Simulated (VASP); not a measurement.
These are PBEsol GGA, VASP's PBE PAW potentials (set 64) (plane waves; VASP) values and carry that method's errors.

VASP input:

**POSCAR**
```
Mg3Sb2
1
    4.5599484047     0.0000000000    -0.0000000000
   -2.2799742023     3.9490309884    -0.0000000000
   -0.0000000000    -0.0000000000     7.1712949707
Mg Sb
3 2
Direct
  0.0000000000   0.0000000000   0.0000000000
  0.3333330000   0.6666670000   0.6328428568
  0.6666670000   0.3333330000   0.3671571432
  0.3333330000   0.6666670000   0.2241067330
  0.6666670000   0.3333330000   0.7758932670
```

File KPOINTS:
```
Automatic
0
gamma
7 7 4
```

**INCAR**
```
! general
SYSTEM  =Mg3Sb2
PREC    =Accurate
ENCUT   =400   ! plane-wave cut-off (eV)
LREAL   =.FALSE.   ! projection in real space or not
LASPH   =.TRUE.   ! aspherical one-centre terms

! electronic loop
EDIFF   =1E-8
NELM    =100
ALGO    =Normal
LMAXMIX =4

! smearing
ISMEAR  =0   ! Gaussian
SIGMA   =0.01   ! width (eV)

! functional
GGA     =PS

! ions
IBRION  =8   ! DFPT with symmetry
NSW     =1   ! most ionic steps

! output
LWAVE   =.FALSE.
LCHARG  =.FALSE.

! other
LEPSILON=.TRUE.
```

POTCAR, in this order: Mg Sb (PBE.64 set). Program: vasp_std.

Output

OUTCAR:
```


 HEAD OF MICROSCOPIC STATIC DIELECTRIC TENSOR (INDEPENDENT PARTICLE, excluding Hartree and local field effects)
 ------------------------------------------------------
          16.440445     0.000000     0.000000
           0.000000    16.440444     0.000000
           0.000000     0.000000    17.309170
 ------------------------------------------------------

 MACROSCOPIC STATIC DIELECTRIC TENSOR (including local field effects in DFT)
 ------------------------------------------------------
          15.120083     0.000000    -0.000000
           0.000000    15.120082     0.000000
           0.000000     0.000000    16.136575
 ------------------------------------------------------

 PIEZOELECTRIC TENSOR (including local field effects)  for field in x, y, z        (e  Angst)
          XX          YY          ZZ          XY          YZ          ZX
  --------------------------------------------------------------------------------
  x     0.00000     0.00000     0.00000     0.00000     0.00000     0.00000
  y     0.00000     0.00000     0.00000     0.00000     0.00000     0.00000
  z     0.00000     0.00000     0.00000     0.00000     0.00000     0.00000

 PIEZOELECTRIC TENSOR (including local field effects)  for field in x, y, z        (C/m^2)
          XX          YY          ZZ          XY          YZ          ZX
  --------------------------------------------------------------------------------
  x     0.00000     0.00000     0.00000     0.00000     0.00000     0.00000
  y     0.00000     0.00000     0.00000     0.00000     0.00000     0.00000
  z     0.00000     0.00000     0.00000     0.00000     0.00000     0.00000

 BORN EFFECTIVE CHARGES (including local field effects) (in |e|, cummulative output)
 ---------------------------------------------------------------------------------
 ion    1
    1     3.25900     0.00000    -0.00000
    2     0.00000     3.25900     0.00000
    3    -0.00000     0.00000     3.00365
 ion    2
    1     1.88674     0.00000     0.00000
    2     0.00000     1.88674    -0.00000
    3     0.00000    -0.00000     1.83128
 ion    3
    1     1.88674     0.00000     0.00000
    2     0.00000     1.88674    -0.00000
    3     0.00000    -0.00000     1.83128
 ion    4
    1    -3.51624    -0.00000     0.00000
    2    -0.00000    -3.51624     0.00000
    3    -0.00000    -0.00000    -3.33310
 ion    5
    1    -3.51624    -0.00000     0.00000
    2    -0.00000    -3.51624     0.00000
    3    -0.00000    -0.00000    -3.33310
```
(Selected blocks of OUTCAR.)

**OUTCAR**
```
 val. band max:        4.5537840963   @ k =   0.0000   0.0000   0.0000

 cond. band min:       4.7232909157   @ k =   0.0000   0.4286   0.2500


 Fermi energy:         4.6307877392

 k-point     1 :       0.0000    0.0000    0.0000
  band No.  band energies     occupation
      1      -5.9051      2.00000
      2      -4.5984      2.00000
      3      -0.4912      2.00000
      4       3.3636      2.00000
      5       3.3636      2.00000
      6       4.0919      2.00000
      7       4.0919      2.00000
      8       4.5538      2.00000
      9       5.6234      0.00000
     10       5.6684      0.00000
     11       7.5158      0.00000
     12       7.5158      0.00000

 k-point     2 :       0.1429    0.0000    0.0000
  band No.  band energies     occupation
      1      -5.7629      2.00000
      2      -4.5177      2.00000
      3      -0.3140      2.00000
      4       2.2169      2.00000
      5       2.9963      2.00000
      6       3.0284      2.00000
      7       4.0791      2.00000
      8       4.3369      2.00000
      9       6.2280      0.00000
     10       6.5896      0.00000
     11       7.2453      0.00000
     12       7.7971      0.00000

 k-point     3 :       0.2857    0.0000    0.0000
  band No.  band energies     occupation
      1      -5.3715      2.00000
      2      -4.3488      2.00000
      3       0.1858      2.00000
      4       0.7588      2.00000
      5       1.6964      2.00000
      6       2.4765      2.00000
      7       3.5800      2.00000
      8       3.8428      2.00000
      9       5.3758      0.00000
     10       6.7323      0.00000
     11       7.0850      0.00000
     12       7.6109      0.00000

 k-point     4 :       0.4286   -0.0000    0.0000
  band No.  band energies     occupation
      1      -4.8909      2.00000
      2      -4.3073      2.00000
      3      -0.1408      2.00000
      4       0.8154      2.00000
      5       0.9787      2.00000
      6       2.1738      2.00000
...
```

The dielectric response may not be converged in the k-mesh; for small gaps it tends to come out too large. Unless said otherwise, spin-orbit coupling is left out, though it shifts the bands of the heavy elements here.

The structure comes from a measured Mg3Sb2 entry (P-3m1) of the Crystallography Open Database, whose conditions weren't checked. It was relaxed first.
